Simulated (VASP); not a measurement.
A convergence study with VASP on RuO$_{2}$ (space group no. 136 when undisturbed): one setting is varied, all else stays as given below, so the limit is that of these other settings. One atom is moved off its site, so that forces are finite.

```xyz
6
Lattice="4.5035 0.0000 0.0000 0.0000 4.5035 0.0000 0.0000 0.0000 3.1193" Properties=species:S:1:pos:R:3 pbc="T T T"
Ru     0.0000     0.0000     0.0500
Ru     2.2517     2.2517     1.5597
O      1.3781     1.3781     0.0000
O      3.6298     0.8737     1.5597
O      0.8737     3.6298     1.5597
O      3.1254     3.1254     0.0000
```

Computed with PBEsol GGA, VASP's PBE PAW potentials (set 64) (plane waves; VASP). The tightest run used: 960 eV cut-off, 7×7×11 Γ-centred mesh, Gaussian smearing of 0.10 eV, potentials Ru_pv O.

Question: The settings run are ENCUT = 140; ENCUT = 160; ENCUT = 180; ENCUT = 200; ENCUT = 220; ENCUT = 240; ENCUT = 280; ENCUT = 320; ENCUT = 360; ENCUT = 440; ENCUT = 480; ENCUT = 540; ENCUT = 600; ENCUT = 700; ENCUT = 800; ENCUT = 960. From which on does the energy per atom stay within 0.005 eV/atom of the tightest run?

Answer: From ENCUT = 440 on: it is off by 0.0013 there and by no more than 0.005 in any finer run, while ENCUT = 360 is off by 0.0172.
```csv
setting,E (eV/atom),pressure (GPa),largest force (eV/Å),plane waves,difference judged (eV/atom)
ENCUT = 140,-4.8924,-834.36,1.185,254,3.0716
ENCUT = 160,-6.8585,-529.67,0.880,303,1.1056
ENCUT = 180,-7.9012,-347.00,1.445,357,0.0628
ENCUT = 200,-8.1055,-238.00,1.601,423,0.1415
ENCUT = 220,-8.1413,-171.59,1.454,487,0.1773
ENCUT = 240,-8.1853,-127.40,1.339,548,0.2212
ENCUT = 280,-8.0499,-71.81,1.257,686,0.0858
ENCUT = 320,-8.0227,-40.73,1.230,836,0.0587
ENCUT = 360,-7.9812,-22.97,1.198,1001,0.0172
ENCUT = 440,-7.9627,-8.73,1.186,1344,0.0013
ENCUT = 480,-7.9610,-6.95,1.185,1535,0.0031
ENCUT = 540,-7.9610,-6.53,1.185,1821,0.0030
ENCUT = 600,-7.9623,-6.74,1.184,2132,0.0017
ENCUT = 700,-7.9638,-6.76,1.182,2697,0.0002
ENCUT = 800,-7.9642,-6.54,1.180,3275,0.0002
ENCUT = 960,-7.9640,-6.42,1.180,4305,0.0000
```

Left out are rungs that failed or repeat a setting and relaxations that didn't move; long series are thinned to 24 rows.

The structure is a typed RuO2 crystal (space group no. 136). The cell was not relaxed at this level, it is distorted from the ideal structure.
